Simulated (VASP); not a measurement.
VASP runs on Al₂HgTe₄ (space group I-4) share one base input (PBEsol GGA, plane waves, VASP's PBE PAW potentials (set 64)) and change the settings named in each case.

**POSCAR**
```
Al2HgTe4
7.2484670
 -0.4204346933   0.4204346933   0.8040331838
  0.4204346933  -0.4204346933   0.8040331838
  0.4204346933   0.4204346933  -0.8040331838
Al Hg Te
2 1 4
direct
  0.2500000000   0.7500000000   0.5000000000
  0.5000000000   0.5000000000   0.0000000000
  0.0000000000   0.0000000000   0.0000000000
  0.8641800000   0.3948700000   0.9847700000
  0.6051300000   0.5899000000   0.4693100000
  0.4101000000   0.8794100000   0.0152300000
  0.1205900000   0.1358200000   0.5306900000
```

### KPOINTS
```
Regular mesh
0
gamma
 3 3 3
0 0 0
```

### INCAR
```
ALGO = Normal
EDIFF = 1E-6
ENCUT = 300
GGA = PS
ISIF = 2
ISMEAR = -1
LASPH = .TRUE.
LCHARG = .FALSE.
LMAXMIX = 6
LREAL = .FALSE.
LWAVE = .FALSE.
NELM = 100
PREC = Accurate
SIGMA = 0.02
SYSTEM = Al2HgTe4
```

POTCAR, in this order: Al Hg Te (PBE.64 set). Program: vasp_std.

| change | E(σ→0) (eV/atom) | pressure (GPa) | largest force (eV/Å) |
|---|---|---|---|
| base run | -3.5794 | 2.37 | 0.491 |
| GGA removed, POTCAR Al Hg Te (LDA.64 set) | -3.8382 | 1.02 | 0.406 |
| GGA_COMPAT = .FALSE., LNONCOLLINEAR = .TRUE., LSORBIT = .TRUE., MAGMOM = 0.0 0.0 0.0 0.0 0.0 0.0 0.0 0.0 0.0 0.0 0.0 0.0 0.0 0.0 0.0 0.0 0.0 0.0 0.0 0.0 0.0, program vasp_ncl | -3.6757 | ? | ? |
| KPOINTS 5×5×5 Γ-centred mesh | -3.5830 | 2.35 | 0.500 |

### Question
Fill in the missing entries.

### Answer

- GGA_COMPAT = .FALSE., LNONCOLLINEAR = .TRUE., LSORBIT = .TRUE., MAGMOM = 0.0 0.0 0.0 0.0 0.0 0.0 0.0 0.0 0.0 0.0 0.0 0.0 0.0 0.0 0.0 0.0 0.0 0.0 0.0 0.0 0.0, program vasp_ncl, pressure (GPa): 2.33
- GGA_COMPAT = .FALSE., LNONCOLLINEAR = .TRUE., LSORBIT = .TRUE., MAGMOM = 0.0 0.0 0.0 0.0 0.0 0.0 0.0 0.0 0.0 0.0 0.0 0.0 0.0 0.0 0.0 0.0 0.0 0.0 0.0 0.0 0.0, program vasp_ncl, largest force (eV/Å): 0.503

Energies of different potentials or functionals have different zeros. Unless said otherwise, spin-orbit coupling is left out, though it shifts the bands of the heavy elements here.

Left out are runs that ran out of time, are held back, or changed the cell or the kind of run, fixed moments of cells without a moment, rows past the twelfth, gaps on odd meshes, pressures of charged cells and columns that move by less than the noise.

The structure comes from a computed database's Al2HgTe4 entry (I-4); how it stands against other phases isn't given here. The cell was not relaxed at this level, forces remain on its atoms, its lattice was scaled by up to 2.5 %.
